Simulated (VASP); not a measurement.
Computed with LDA (Ceperley-Alder, Perdew-Zunger) with spin-orbit coupling, VASP's LDA PAW potentials (set 64) (plane waves; VASP 6.6.1).

The input files of a VASP run:

KPOINTS:
```
K-points
0
Gamma
  5 5 3
0 0 0
```

**INCAR**
```
! general
SYSTEM     = PbI2
PREC       = Accurate
ENCUT      = 400
LREAL      = .FALSE.
LASPH      = .TRUE.

! electronic loop
EDIFF      = 1E-6
NELM       = 100
ALGO       = Normal
LMAXMIX    = 4

! smearing
ISMEAR     = 0
SIGMA      = 0.05

! functional
GGA_COMPAT = .FALSE.

! spin
MAGMOM     = 9*0
LSORBIT    = .TRUE.

! output
LWAVE      = .FALSE.
LCHARG     = .FALSE.
```

File POSCAR:
```
PbI2
1
    2.2308741373    -3.8639874996     0.0000000000
    2.2308741373     3.8639874996     0.0000000000
    0.0000000000     0.0000000000     6.8161076382
Pb I
1 2
Direct
  0.0000000000   0.0000000000   0.0000000000
  0.3333330000   0.6666670000   0.2744545269
  0.6666670000   0.3333330000   0.7255454731
```

KPOINTS_OPT:
```
k-points along high-symmetry lines
5
Line-mode
Reciprocal
  0.000000   0.000000   0.000000 ! GAMMA
  0.500000  -0.000000   0.000000 ! M

  0.500000  -0.000000   0.000000 ! M
  0.333333   0.333333   0.000000 ! K

  0.333333   0.333333   0.000000 ! K
  0.000000   0.000000   0.000000 ! GAMMA

  0.000000   0.000000   0.000000 ! GAMMA
  0.000000   0.000000   0.500000 ! A

  0.000000   0.000000   0.500000 ! A
  0.500000  -0.000000   0.500000 ! L

  0.500000  -0.000000   0.500000 ! L
  0.333333   0.333333   0.500000 ! H

  0.333333   0.333333   0.500000 ! H
  0.000000   0.000000   0.500000 ! A

  0.500000  -0.000000   0.500000 ! L
  0.500000  -0.000000   0.000000 ! M

  0.333333   0.333333   0.500000 ! H
  0.333333   0.333333   0.000000 ! K
```

POTCAR, in this order: Pb_d I (LDA.64 set). Program: vasp_ncl.

Q: What will the output report for the number of irreducible k-points (NKPTS), number of bands (NBANDS), largest plane-wave count, number of space-group operations, FFT grid (NGX, NGY, NGZ)?

A: 
* **number of irreducible k-points (NKPTS)**: 12
* **number of bands (NBANDS)**: 36
* **largest plane-wave count**: 4354
* **number of space-group operations**: 12
* **FFT grid (NGX, NGY, NGZ)**: 30 × 30 × 48

The compound is PbI2 in the 1T layered structure. It was relaxed first, which changed the volume by -7 %.
